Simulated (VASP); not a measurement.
# A VASP study of CaHf (RPBE): structure first, properties next, part 4 of 5

What structure does CaHf take at this level, and what are its properties? The cell is invented: it takes the structure of COD entry 1522699, ZrHg (space group 123 there), with all of its atoms replaced by other elements, volume scaled by an estimate. It may not be a known or stable phase.

VASP 6.6.1, plane waves and PAW; the level of theory is named at each step.

Still holding for the runs below: The k-mesh is coarse for a metal.

So far. Step 8 (Volume scan with RPBE, volume scale 0.96): The run ends at a pressure of 1.83 GPa.

### Step 9. Volume scan with RPBE, volume scale 0.98

Level of this step: RPBE; plane waves and PAW (Hf_pv, Ca_sv); invented cell (VASP).

The input, INCAR:

```
SYSTEM = CaHf
PREC = Accurate
ENCUT = 400
EDIFF = 1E-06
NELM = 100
ISMEAR = 1
SIGMA = 0.2
LREAL = .FALSE.
ALGO = Normal
GGA = RP
LORBIT = 11
LWAVE = .FALSE.
LCHARG = .FALSE.
ISIF = 2
```

The input, POSCAR:

```
CaHf
1.0
    3.2708091840      0.0000000000      0.0000000000
    0.0000000000      3.2708091840      0.0000000000
    0.0000000000      0.0000000000      5.2907255876
Hf Ca
1 1
Direct
    0.5000000000      0.5000000000      0.5000000000
    0.0000000000      0.0000000000      0.0000000000
```

The input, KPOINTS:

```
Automatic mesh
0
Gamma
8 8 5
0 0 0
```

The projector-augmented-wave data sets are Hf_pv and Ca_sv (PBE family, release 64).

Started as:

```console
$ mpirun -np 1 vasp_std
```

The program printed:

```text
[... set-up lines as in an earlier step ...]
 entering main loop
       N       E                     dE             d eps       ncg     rms          rms(c)
DAV:   1     0.970553898208E+02    0.97055E+02   -0.93925E+03  1268   0.110E+03
DAV:   2    -0.751662441884E+01   -0.10457E+03   -0.10333E+03  1488   0.296E+02
DAV:   3    -0.109510490617E+02   -0.34344E+01   -0.33377E+01  2238   0.424E+01
DAV:   4    -0.110323161490E+02   -0.81267E-01   -0.80762E-01  1610   0.582E+00
[...]
DAV:  11    -0.100496462831E+02   -0.52569E-05   -0.12693E-04  1694   0.761E-02    0.315E-02
DAV:  12    -0.100496530044E+02   -0.67213E-05   -0.10067E-05  1856   0.266E-02    0.118E-02
DAV:  13    -0.100496528208E+02    0.18367E-06   -0.69553E-07  1212   0.360E-03
   1 F= -.10049653E+02 E0= -.10048796E+02  d E =-.256971E-02
```

Run time: 29 s. Hardware: 1 MPI rank of AMD EPYC 7R43, shared host; peak memory 0.13 GiB.

Parts of OUTCAR (step 9):

```text
  Total        0.2941012      0.2941012      0.3153450      0.0000000      0.0000000     -0.0000000
  in kB        8.3249508      8.3249508      8.9262882      0.0000000      0.0000000     -0.0000000
  external PRESSURE =       8.5253966 kB  Pullay stress =       0.0000000 kB

 POSITION                                       TOTAL-FORCE (eV/Angst)
 -----------------------------------------------------------------------------------
      1.63540      1.63540      2.64536         0.000000      0.000000      0.000000
      0.00000      0.00000      0.00000         0.000000      0.000000      0.000000
 -----------------------------------------------------------------------------------
    total drift:                                0.000000      0.000000     -0.000000

  FREE ENERGIE OF THE ION-ELECTRON SYSTEM (eV)
  ---------------------------------------------------
  free  energy   TOTEN  =       -10.0496528208 eV

  energy  without entropy=      -10.0470831099  energy(sigma->0) =      -10.04879625

[... 1 part as in an earlier step ...]

[... 2 further parts left out ...]
[key lines of the parts left out:]
E-fermi :   3.4823
```

The pressure falls from 1.83 to 0.85 GPa.

The run ends at a pressure of 0.85 GPa.

### Step 10. Volume scan with RPBE, volume scale 1

INCAR is that of step 9.

The input, POSCAR:

```
CaHf
1.0
    3.2929099165      0.0000000000      0.0000000000
    0.0000000000      3.2929099165      0.0000000000
    0.0000000000      0.0000000000      5.3264748179
Hf Ca
1 1
Direct
    0.5000000000      0.5000000000      0.5000000000
    0.0000000000      0.0000000000      0.0000000000
```

KPOINTS is that of step 9.

Started as:

```console
$ mpirun -np 1 vasp_std
```

The program printed:

```text
[... set-up lines as in an earlier step ...]
 entering main loop
       N       E                     dE             d eps       ncg     rms          rms(c)
[... 13 cycles as in an earlier step ...]
   1 F= -.10052995E+02 E0= -.10052105E+02  d E =-.267148E-02
```

Wall time 30 s (1 MPI rank); peak memory 0.13 GiB.

OUTCAR, selected parts (step 10):

```text
[... 6 parts as in an earlier step ...]

[... 1 further part left out ...]
[key lines of the parts left out:]
E-fermi :   3.3724
```

The pressure falls from 0.85 to -0.04 GPa.

The run ends at a pressure of -0.04 GPa.

### Step 11. Volume scan with RPBE, volume scale 1.02

INCAR is that of step 10.

The input, POSCAR:

```
CaHf
1.0
    3.3147179025      0.0000000000      0.0000000000
    0.0000000000      3.3147179025      0.0000000000
    0.0000000000      0.0000000000      5.3617505136
Hf Ca
1 1
Direct
    0.5000000000      0.5000000000      0.5000000000
    0.0000000000      0.0000000000      0.0000000000
```

KPOINTS is that of step 10.

Started as:

```console
$ mpirun -np 1 vasp_std
```

The program printed:

```text
[... set-up lines as in an earlier step ...]
 entering main loop
       N       E                     dE             d eps       ncg     rms          rms(c)
DAV:   1     0.946224168478E+02    0.94622E+02   -0.93794E+03  1268   0.110E+03
DAV:   2    -0.756686950676E+01   -0.10219E+03   -0.10124E+03  1482   0.292E+02
DAV:   3    -0.109545838280E+02   -0.33877E+01   -0.32845E+01  2114   0.415E+01
DAV:   4    -0.110637735416E+02   -0.10919E+00   -0.10887E+00  1700   0.655E+00
[...]
DAV:  11    -0.100501215060E+02   -0.12988E-04   -0.11812E-04  1734   0.729E-02    0.286E-02
DAV:  12    -0.100501283472E+02   -0.68412E-05   -0.99595E-06  1902   0.266E-02    0.932E-03
DAV:  13    -0.100501284154E+02   -0.68215E-07   -0.77873E-07  1200   0.446E-03
   1 F= -.10050128E+02 E0= -.10049175E+02  d E =-.285948E-02
```

It took 34 s on 1 MPI rank; peak memory 0.13 GiB.

OUTCAR, selected parts (step 11):

```text
  Total       -0.3228216     -0.3228216     -0.3112577      0.0000000      0.0000000      0.0000000
  in kB       -8.7795741     -8.7795741     -8.4650786      0.0000000      0.0000000      0.0000000
  external PRESSURE =      -8.6747423 kB  Pullay stress =       0.0000000 kB

 POSITION                                       TOTAL-FORCE (eV/Angst)
 -----------------------------------------------------------------------------------
      1.65736      1.65736      2.68088         0.000000      0.000000      0.000000
      0.00000      0.00000      0.00000         0.000000      0.000000      0.000000
 -----------------------------------------------------------------------------------
    total drift:                                0.000000      0.000000     -0.000000

  FREE ENERGIE OF THE ION-ELECTRON SYSTEM (eV)
  ---------------------------------------------------
  free  energy   TOTEN  =       -10.0501284154 eV

  energy  without entropy=      -10.0472689389  energy(sigma->0) =      -10.04917526

[... 1 part as in an earlier step ...]

[... 2 further parts left out ...]
[key lines of the parts left out:]
E-fermi :   3.2665
```

The pressure falls from -0.04 to -0.87 GPa.

The run ends at a pressure of -0.87 GPa.

### Step 12. Volume scan with RPBE, volume scale 1.04

INCAR is that of step 11.

The input, POSCAR:

```
CaHf
1.0
    3.3362426478      0.0000000000      0.0000000000
    0.0000000000      3.3362426478      0.0000000000
    0.0000000000      0.0000000000      5.3965680510
Hf Ca
1 1
Direct
    0.5000000000      0.5000000000      0.5000000000
    0.0000000000      0.0000000000      0.0000000000
```

KPOINTS is that of step 11.

Started as:

```console
$ mpirun -np 1 vasp_std
```

The program printed:

```text
[... set-up lines as in an earlier step ...]
 entering main loop
       N       E                     dE             d eps       ncg     rms          rms(c)
DAV:   1     0.942609663106E+02    0.94261E+02   -0.94903E+03  1284   0.110E+03
DAV:   2    -0.748084331238E+01   -0.10174E+03   -0.10077E+03  1488   0.289E+02
DAV:   3    -0.109854998970E+02   -0.35047E+01   -0.33621E+01  2178   0.413E+01
DAV:   4    -0.110706401055E+02   -0.85140E-01   -0.85011E-01  1726   0.584E+00
[...]
DAV:  11    -0.100415538292E+02   -0.14077E-04   -0.12414E-04  1684   0.748E-02    0.304E-02
DAV:  12    -0.100415615464E+02   -0.77172E-05   -0.11676E-05  1892   0.280E-02    0.100E-02
DAV:  13    -0.100415615193E+02    0.27108E-07   -0.89175E-07  1200   0.466E-03
   1 F= -.10041562E+02 E0= -.10040515E+02  d E =-.313869E-02
```

The job ended after 28 s (1 MPI rank; peak memory 0.13 GiB).

Parts of OUTCAR (step 12):

```text
  Total       -0.6087769     -0.6087769     -0.6038026      0.0000000      0.0000000     -0.0000000
  in kB      -16.2381218    -16.2381218    -16.1054426      0.0000000      0.0000000     -0.0000000
  external PRESSURE =     -16.1938954 kB  Pullay stress =       0.0000000 kB

 POSITION                                       TOTAL-FORCE (eV/Angst)
 -----------------------------------------------------------------------------------
      1.66812      1.66812      2.69828         0.000000      0.000000      0.000000
      0.00000      0.00000      0.00000         0.000000      0.000000      0.000000
 -----------------------------------------------------------------------------------
    total drift:                                0.000000      0.000000     -0.000000

  FREE ENERGIE OF THE ION-ELECTRON SYSTEM (eV)
  ---------------------------------------------------
  free  energy   TOTEN  =       -10.0415615193 eV

  energy  without entropy=      -10.0384228264  energy(sigma->0) =      -10.04051529

[... 1 part as in an earlier step ...]

[... 2 further parts left out ...]
[key lines of the parts left out:]
E-fermi :   3.1642
```

The pressure falls from -0.87 to -1.62 GPa.

The run ends at a pressure of -1.62 GPa.

### Step 13. Volume scan with RPBE, volume scale 1.06

A prediction first. A parabola through the 6 pressures of evenly scaled cells so far, P = -0.05 -43.0 t +73 t² GPa with t = ln(V/V₁) and V₁ the volume at scale 1, gives -2.30 GPa at t = +0.0583.

INCAR is that of step 12.

The input, POSCAR:

```
CaHf
1.0
    3.3574931739      0.0000000000      0.0000000000
    0.0000000000      3.3574931739      0.0000000000
    0.0000000000      0.0000000000      5.4309420226
Hf Ca
1 1
Direct
    0.5000000000      0.5000000000      0.5000000000
    0.0000000000      0.0000000000      0.0000000000
```

KPOINTS is that of step 12.

Started as:

```console
$ mpirun -np 1 vasp_std
```

The program printed:

```text
[... set-up lines as in an earlier step ...]
 entering main loop
       N       E                     dE             d eps       ncg     rms          rms(c)
DAV:   1     0.953605064026E+02    0.95361E+02   -0.95011E+03  1276   0.111E+03
DAV:   2    -0.749302232576E+01   -0.10285E+03   -0.10198E+03  1518   0.289E+02
DAV:   3    -0.109992306742E+02   -0.35062E+01   -0.33920E+01  2158   0.414E+01
DAV:   4    -0.110713143917E+02   -0.72084E-01   -0.72009E-01  1684   0.556E+00
[...]
DAV:  11    -0.100277891344E+02   -0.18043E-04   -0.12768E-04  1714   0.739E-02    0.332E-02
DAV:  12    -0.100277976513E+02   -0.85169E-05   -0.11986E-05  1890   0.286E-02    0.113E-02
DAV:  13    -0.100277976422E+02    0.91327E-08   -0.12332E-06  1242   0.545E-03
   1 F= -.10027798E+02 E0= -.10026630E+02  d E =-.350260E-02
```

The job ended after 29 s (1 MPI rank; peak memory 0.12 GiB).

Parts of OUTCAR (step 13):

```text
  Total       -0.8804683     -0.8804683     -0.8829695      0.0000000      0.0000000     -0.0000000
  in kB      -23.0419306    -23.0419306    -23.1073878      0.0000000      0.0000000     -0.0000000
  external PRESSURE =     -23.0637497 kB  Pullay stress =       0.0000000 kB

 POSITION                                       TOTAL-FORCE (eV/Angst)
 -----------------------------------------------------------------------------------
      1.67875      1.67875      2.71547         0.000000      0.000000      0.000000
      0.00000      0.00000      0.00000         0.000000      0.000000      0.000000
 -----------------------------------------------------------------------------------
    total drift:                                0.000000      0.000000     -0.000000

  FREE ENERGIE OF THE ION-ELECTRON SYSTEM (eV)
  ---------------------------------------------------
  free  energy   TOTEN  =       -10.0277976422 eV

  energy  without entropy=      -10.0242950403  energy(sigma->0) =      -10.02663011

[... 1 part as in an earlier step ...]

[... 2 further parts left out ...]
[key lines of the parts left out:]
E-fermi :   3.0655
```

The pressure falls from -1.62 to -2.31 GPa. The parabola predicted -2.30 GPa, which holds within 0.01 GPa.

### Step 14. Side by side

Times are for 1 MPI rank of AMD EPYC 7R43, shared host. Results by setting:

```csv
no.,volume scale,energy above the lowest point (meV/atom),pressure (GPa),time,memory (GiB)
1,0.94,15.47,2.896,27 s,0.13
2,0.96,6.72,1.831,26 s,0.13
3,0.98,1.65,0.8525,29 s,0.13
4,1,0,-0.04453,30 s,0.13
5,1.02,1.46,-0.8675,34 s,0.13
6,1.04,5.79,-1.619,28 s,0.13
7,1.06,12.74,-2.306,29 s,0.12
```

### Step 15. Fit for RPBE

This step: Birch-Murnaghan fit, RPBE; plane waves and PAW; invented cell (VASP 6.6.1).

Derived from the runs above.

This step gave:

```yaml
pressure_derivative_of_the_bulk_modulus: 3.305
r_m_s_error_of_the_fit: 3.55e-6 eV/atom
minimum_inside_the_sampled_range: yes
bulk_modulus: 43.17 GPa
equilibrium_volume_of_the_fit: 28.89 Å³/atom
```

The energy above the fitted minimum by volume:

```csv
volume (Å³/atom),energy above the fitted minimum (eV/atom)
27.15,0.0155
27.72,0.00671
28.30,0.00165
28.88,-2.2e-6
29.46,0.00146
30.03,0.00579
30.61,0.0127
```

The fitted volume lies +0.03 % from the relaxed one.

(Continued in part 5 of 5.)

[Lines on the potential files, build, host, timing and source positions are cut from VASP's logs without a mark.]

[Logs are printed without paths, hosts, clocks, repeated set-up lines and the standing remarks that a program may print on its own settings, such as how far it seeks lower states.]

[Hosts, paths, dates, database ids (printed as entryN), source tags and the programs' standing remarks are cut or masked in the printed files.]

[A measured line is paired with the nearest computed mode of its activity, which favours agreement.]

[In band tables of VASP the shares of atoms and orbitals are scaled to a sum of 1 inside the atoms' spheres.]
